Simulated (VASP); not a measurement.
# A VASP study of MnS (PBE + D3(BJ) + U): structure first, properties next

What structure does MnS take at this level, and what are its properties? The steps: magnetic order: ferromagnetic, magnetic order: antiferromagnetic, q = (0, 0, 1/2), magnetic order: antiferromagnetic, q = (1/2, 1/2, 0), the orders side by side, relaxing cell and atoms (PBE + D3(BJ) + U), second relaxation, single point with fields (PBE + D3(BJ) + U), band structure (PBE + D3(BJ) + U), total and projected DOS (PBE + D3(BJ) + U), volume scan with PBE + D3(BJ) + U, fit for PBE + D3(BJ) + U and electric field gradients (PBE + D3(BJ) + U). The start is a cell from a database of measured crystal structures.

Program: VASP 6.6.1. Level of theory: PBE with D3(BJ), DFT+U (Mn d 3 eV), spin-polarised from a ferromagnetic start (one magnetic atom a cell); plane waves and PAW (Mn_pv, S), in the first sound run; inputs show where later runs differ. Results are calculated unless marked as measured.

The database entry behind the starting cell differs from later determinations by our own check (an axis about 0.2 % short against later determinations), so it need not match the best structure at ambient conditions.

## (1) Set-up

The structure is cubic, space group Fm-3m (No. 225). Conventional cell: a = 5.209 Å, b = 5.209 Å, c = 5.209 Å, α = 90.00°, β = 90.00°, γ = 90.00°. Nearest to Mn lie 6 S at 2.60 Å. Nearest to S lie 6 Mn at 2.60 Å. Farther neighbours and most contacts between anions are not listed.

Coordinates:

```cif
data_structure
_symmetry_space_group_name_H-M 'P 1'
_symmetry_Int_Tables_number 1
_cell_length_a 3.6833
_cell_length_b 3.6833
_cell_length_c 3.6833
_cell_angle_alpha 60.000
_cell_angle_beta 60.000
_cell_angle_gamma 60.000
_cell_volume 35.33
loop_
_atom_site_label
_atom_site_type_symbol
_atom_site_fract_x
_atom_site_fract_y
_atom_site_fract_z
_atom_site_occupancy
Mn1 Mn 0.00000 0.00000 0.00000 1
S2 S 0.50000 0.50000 0.50000 1
```

## (2) Magnetic order: ferromagnetic

The properties of a magnet depend on its order, so a few collinear patterns are compared first on the cell as listed, beginning with all moments parallel. PBE, the usual starting point, adds the gradient of the density. A dispersion term adds the long-range attraction that semilocal functionals lack. D3 with Becke-Johnson damping keeps a finite attraction at short range. A Hubbard U penalises fractional filling of the localised shell, which semilocal functionals favour.

Input file INCAR:

```
SYSTEM = MnS
PREC = Accurate
ENCUT = 400
EDIFF = 1E-06
NELM = 100
ISMEAR = 0
SIGMA = 0.05
LREAL = .FALSE.
ALGO = Normal
GGA = PE
IVDW = 12
NBANDS = 19
ISPIN = 2
MAGMOM = 4 0
LDAU = .TRUE.
LDAUTYPE = 2
LDAUL = 2 -1
LDAUU = 3 0
LDAUJ = 0 0
LDAUPRINT = 1
LASPH = .TRUE.
LMAXMIX = 4
LORBIT = 11
LWAVE = .FALSE.
LCHARG = .FALSE.
KPAR = 4
ISIF = 2
```

Input file POSCAR:

```
MnS
1.0
    0.0000000000      2.6045000000      2.6045000000
    2.6045000000      0.0000000000      2.6045000000
    2.6045000000      2.6045000000      0.0000000000
Mn S
1 1
Direct
    0.0000000000      0.0000000000      0.0000000000
    0.5000000000      0.5000000000      0.5000000000
```

Input file KPOINTS:

```
Automatic mesh
0
Gamma
7 7 7
0 0 0
```

The projector-augmented-wave data sets are Mn_pv and S (PBE family, release 64).

The run is started by

```sh
> mpirun -np 4 vasp_std
```

Log:

```text
[banner, memory and clock lines left out]
running    4 mpi-ranks, on    1 nodes
 distrk:  each k-point on    1 cores,    4 groups
 distr:  one band on    1 cores,    1 groups

 POSCAR found type information on POSCAR MnS
 POSCAR found :  2 types and       2 ions
 LDA part: xc-table for (Slater+PW92), standard interpolation
 POSCAR, INCAR and KPOINTS ok, starting setup
 FFT: planning ... GRIDC
 FFT: planning ... GRID_SOFT
 FFT: planning ... GRID
 WAVECAR not read
 entering main loop
       N       E                     dE             d eps       ncg     rms          rms(c)
DAV:   1     0.131237194306E+03    0.13124E+03   -0.91728E+03  1552   0.857E+02
DAV:   2    -0.653004433353E+01   -0.13777E+03   -0.12991E+03  1601   0.258E+02
DAV:   3    -0.129078392522E+02   -0.63778E+01   -0.63240E+01  1769   0.626E+01
DAV:   4    -0.129800888944E+02   -0.72250E-01   -0.72218E-01  1676   0.686E+00
DAV:   5    -0.129812052936E+02   -0.11164E-02   -0.11164E-02  1708   0.877E-01    0.117E+01
DAV:   6    -0.129428495069E+02    0.38356E-01   -0.63275E+00  1646   0.280E+01    0.125E+01
DAV:   7    -0.131469327744E+02   -0.20408E+00   -0.65484E-01  1625   0.751E+00    0.718E+00
DAV:   8    -0.131738980403E+02   -0.26965E-01   -0.74815E-02  1651   0.255E+00    0.371E+00
DAV:   9    -0.131775672726E+02   -0.36692E-02   -0.15618E-02  1656   0.134E+00    0.441E-01
DAV:  10    -0.131787333259E+02   -0.11661E-02   -0.40876E-03  1637   0.761E-01    0.231E-01
DAV:  11    -0.131789045162E+02   -0.17119E-03   -0.30208E-04  1699   0.145E-01    0.114E-01
DAV:  12    -0.131789302855E+02   -0.25769E-04   -0.41999E-05  1752   0.505E-02    0.777E-02
DAV:  13    -0.131789430860E+02   -0.12800E-04   -0.10095E-05  1682   0.252E-02    0.470E-02
DAV:  14    -0.131789533986E+02   -0.10313E-04   -0.74340E-06  1627   0.272E-02    0.739E-03
DAV:  15    -0.131789530227E+02    0.37594E-06   -0.92105E-07  1381   0.740E-03
   1 F= -.13996020E+02 E0= -.13996020E+02  d E =-.601138E-07  mag=     5.0000
```

Wall time 8 s (4 MPI ranks of Intel Xeon Platinum 8559C (Emerald Rapids), shared host); peak memory 0.6 GiB; 29 s of CPU time.

The logs omit lines about the potential files and the build; timing stands in the text.

From OUTCAR (step 2):

```text
ion  position               nearest neighbor table
   1  0.000  0.000  0.000-   2 2.60   2 2.60   2 2.60   2 2.60   2 2.60   2 2.60
   2  0.500  0.500  0.500-   1 2.60   1 2.60   1 2.60   1 2.60   1 2.60   1 2.60

  LATTYP: Found a face centered cubic cell.
 ALAT       =     5.2090000000

 Subroutine GETGRP returns: Found 48 space group operations
 (whereof 48 operations were pure point group operations)

The static configuration has the point symmetry O_h .

 Found     20 irreducible k-points:

   k-points           NKPTS =     20   k-points in BZ     NKDIM =     20   number of bands    NBANDS=     19

   dimension x,y,z NGX =    24 NGY =   24 NGZ =   24
   dimension x,y,z NGXF=    48 NGYF=   48 NGZF=   48

   ENCUT  =  400.0 eV  29.40 Ry    5.42 a.u.   6.01  6.01  6.01*2*pi/ulx,y,z

   NELECT =      19.0000    total number of electrons

 k-points in reciprocal lattice and weights: Automatic mesh
   0.00000000  0.00000000  0.00000000       0.003
   0.14285714  0.00000000  0.00000000       0.023
   0.28571429  0.00000000  0.00000000       0.023
   0.42857143  0.00000000  0.00000000       0.023
   0.14285714  0.14285714  0.00000000       0.017
   0.28571429  0.14285714  0.00000000       0.070
   0.42857143  0.14285714  0.00000000       0.070
  -0.42857143  0.14285714  0.00000000       0.070
  -0.28571429  0.14285714  0.00000000       0.070
[...]
-0.42857143  0.42857143  0.14285714       0.070
  -0.28571429  0.42857143  0.14285714       0.070

atom =   1  type =  1  l = 2

 onsite density matrix

spin component  1

  0.9300  0.0000 -0.0000 -0.0000 -0.0000
  0.0000  0.9300 -0.0000  0.0000  0.0000
 -0.0000 -0.0000  0.9520 -0.0000 -0.0000
 -0.0000  0.0000 -0.0000  0.9300  0.0000
 -0.0000  0.0000 -0.0000  0.0000  0.9520

spin component  2

  0.0166 -0.0000  0.0000 -0.0000  0.0000
 -0.0000  0.0166  0.0000 -0.0000 -0.0000
  0.0000  0.0000  0.0842  0.0000  0.0000
 -0.0000 -0.0000  0.0000  0.0166  0.0000
  0.0000 -0.0000  0.0000  0.0000  0.0842

 occupancies and eigenvectors

  o =  0.0166  v =  0.0000  0.0000  0.0000  0.0000  0.0000  0.0019  1.0000 -0.0000  0.0057  0.0000      0.0000  0.0000  0.0000  0.0000  0.0000  0.0000  0.0000  0.0000  0.0000  0.0000
  o =  0.0166  v =  0.0000  0.0000  0.0000  0.0000  0.0000  0.0004 -0.0057 -0.0000  1.0000 -0.0000      0.0000  0.0000  0.0000  0.0000  0.0000  0.0000  0.0000  0.0000  0.0000  0.0000
  o =  0.0166  v =  0.0000  0.0000  0.0000  0.0000  0.0000  1.0000 -0.0019 -0.0000 -0.0004 -0.0000      0.0000  0.0000  0.0000  0.0000  0.0000  0.0000  0.0000  0.0000  0.0000  0.0000
  o =  0.0842  v =  0.0000  0.0000  0.0000  0.0000  0.0000 -0.0000  0.0000 -0.9991 -0.0000  0.0427      0.0000  0.0000  0.0000  0.0000  0.0000  0.0000  0.0000  0.0000  0.0000  0.0000
  o =  0.0842  v =  0.0000  0.0000  0.0000  0.0000  0.0000  0.0000 -0.0000  0.0427  0.0000  0.9991      0.0000  0.0000  0.0000  0.0000  0.0000  0.0000  0.0000  0.0000  0.0000  0.0000
  o =  0.9300  v =  0.0000 -0.0161  0.0000 -0.9999 -0.0000  0.0000  0.0000  0.0000  0.0000  0.0000      0.0000  0.0000  0.0000  0.0000  0.0000  0.0000  0.0000  0.0000  0.0000  0.0000
  o =  0.9300  v =  1.0000  0.0000  0.0000  0.0000  0.0000  0.0000  0.0000  0.0000  0.0000  0.0000      0.0000  0.0000  0.0000  0.0000  0.0000  0.0000  0.0000  0.0000  0.0000  0.0000
  o =  0.9300  v =  0.0000 -0.9999 -0.0000  0.0161  0.0000  0.0000  0.0000  0.0000  0.0000  0.0000      0.0000  0.0000  0.0000  0.0000  0.0000  0.0000  0.0000  0.0000  0.0000  0.0000
  o =  0.9520  v =  0.0000 -0.0000  0.9433  0.0000 -0.3321  0.0000  0.0000  0.0000  0.0000  0.0000      0.0000  0.0000  0.0000  0.0000  0.0000  0.0000  0.0000  0.0000  0.0000  0.0000
  o =  0.9520  v =  0.0000 -0.0000  0.3321 -0.0000  0.9433  0.0000  0.0000  0.0000  0.0000  0.0000      0.0000  0.0000  0.0000  0.0000  0.0000  0.0000  0.0000  0.0000  0.0000  0.0000

 average (electrostatic) potential at core
       1 -68.6015       2 -84.8915

 E-fermi :   6.6516

 spin component 1
 k-point     1 :       0.0000    0.0000    0.0000
  band No.  band energies     occupation
    ...
      8       1.9621      1.00000
      9       1.9621      1.00000
     10       4.9576      1.00000
     11       4.9576      1.00000
     12       4.9576      1.00000
     13       8.4152      0.00000
     14      15.0313      0.00000
     15      15.0313      0.00000
     16      15.0313      0.00000
     17      17.2481      0.00000
    ...

 k-point     2 :       0.1429    0.0000    0.0000
  band No.  band energies     occupation
    ...
      8       2.0264      1.00000
      9       2.0264      1.00000
     10       3.9158      1.00000
     11       5.2968      1.00000
     12       5.2968      1.00000
     13       9.5475      0.00000
     14      13.8339      0.00000
     15      14.8404      0.00000
     16      14.8404      0.00000
     17      16.4972      0.00000
    ...

 k-point     3 :       0.2857    0.0000    0.0000
  band No.  band energies     occupation
    ...
      8       2.2016      1.00000
      9       2.2016      1.00000
     10       3.0640      1.00000
     11       5.9619      1.00000
     12       5.9619      1.00000
     13      10.1638      0.00000
     14      13.3358      0.00000
     15      13.3358      0.00000
     16      13.8236      0.00000
     17      17.2149      0.00000
    ...

 k-point     4 :       0.4286    0.0000    0.0000
  band No.  band energies     occupation
    ...
      8       2.3492      1.00000
      9       2.3492      1.00000
     10       2.9575      1.00000
     11       6.4758      1.00000
     12       6.4758      1.00000
     13       9.6055      0.00000
     14      12.2047      0.00000
     15      12.2047      0.00000
     16      15.0075      0.00000
     17      18.3664      0.00000
    ...

 k-point     5 :       0.1429    0.1429    0.0000
  band No.  band energies     occupation
    ...
      8       1.9429      1.00000
      9       2.0014      1.00000
     10       4.5451      1.00000
     11       4.7956      1.00000
     12       4.7956      1.00000
     13      10.0814      0.00000
     14      13.6989      0.00000
     15      14.0982      0.00000
     16      15.0501      0.00000
     17      15.0501      0.00000
    ...

 k-point     6 :       0.2857    0.1429    0.0000
  band No.  band energies     occupation
    ...
      8       2.0568      1.00000
      9       2.2094      1.00000
     10       3.4308      1.00000
     11       4.9517      1.00000
     12       5.4982      1.00000
     13      10.9523      0.00000
     14      12.3277      0.00000
     15      13.2708      0.00000
     16      14.6693      0.00000
     17      16.0426      0.00000
    ...

 Edisp (eV)   -0.81707

  Total      -0.17021    -0.17021    -0.17021    -0.00000     0.00000     0.00000
  in kB      -7.71787    -7.71787    -7.71787    -0.00000     0.00000     0.00000
  external pressure =       -7.72 kB  Pullay stress =        0.00 kB

  energy-cutoff  :      400.00
  volume of cell :       35.33
      direct lattice vectors                 reciprocal lattice vectors
     0.000000000  2.604500000  2.604500000    -0.191975427  0.191975427  0.191975427
     2.604500000  0.000000000  2.604500000     0.191975427 -0.191975427  0.191975427
     2.604500000  2.604500000  0.000000000     0.191975427  0.191975427 -0.191975427

 POSITION                                       TOTAL-FORCE (eV/Angst)
 -----------------------------------------------------------------------------------
      0.00000      0.00000      0.00000         0.000000     -0.000000     -0.000000
      2.60450      2.60450      2.60450        -0.000000      0.000000      0.000000
 -----------------------------------------------------------------------------------
    total drift:                                0.000000     -0.000000     -0.000000

  FREE ENERGIE OF THE ION-ELECTRON SYSTEM (eV)
  ---------------------------------------------------
  free  energy   TOTEN  =       -13.9960204487 eV

  energy  without entropy=      -13.9960203886  energy(sigma->0) =      -13.99602042

 total charge
# of ion       s       p       d       tot
------------------------------------------
    1        0.218   6.170   4.895  11.283
    2        1.322   2.456   0.000   3.778
--------------------------------------------------
tot          1.540   8.627   4.895  15.062

 magnetization (x)
# of ion       s       p       d       tot
------------------------------------------
    1        0.049   0.039   4.467   4.555
    2        0.023   0.080   0.000   0.103
--------------------------------------------------
tot          0.072   0.119   4.467   4.658

[... 6 further parts left out ...]
```

The gap is read on the k-mesh alone, so it is an upper bound where the band edges lie off the mesh. Direct gaps are counted within one spin. The valence top and the conduction bottom belong to opposite spins.

Numbers from this step:

```yaml
scf_cycles: 15
electrons: 19
bands: 19
irreducible_k_points: 20
symmetry_operations: 48
free_energy_toten: -14.00 eV
fermi_energy: 6.652 eV
pressure: -0.7718 GPa
moment_of_the_cell_from_the_last_line_of_the_log: 5 μB
metallic: no
valence_top_at_k: -0.2857, 0.1429, 0
conduction_bottom_at_k: 0.4286, 0.4286, 0
least_direct_gap_on_the_k_mesh_within_one_spin: 2.963 eV
gap_on_the_k_mesh: 0.3121 eV
```

Spin moment in the PAW sphere by atom:

```tsv
atom	spin moment in the PAW sphere (μB)
Mn1	4.55
S2	0.10
```

The run ends ferromagnetic with a largest moment of 4.55 μB, and the mesh shows a gap of 0.31 eV.

[end of part 1 of 11]

[Lines on the potential files, build, host, timing and source positions are cut from VASP's logs without a mark.]

[Logs are printed without paths, hosts, clocks, repeated set-up lines and the standing remarks that a program may print on its own settings, such as how far it seeks lower states.]

[Hosts, paths, dates, database ids (printed as entryN), source tags and the programs' standing remarks are cut or masked in the printed files.]

[A measured line is paired with the nearest computed mode of its activity, which favours agreement.]

[In band tables of VASP the shares of atoms and orbitals are scaled to a sum of 1 inside the atoms' spheres.]
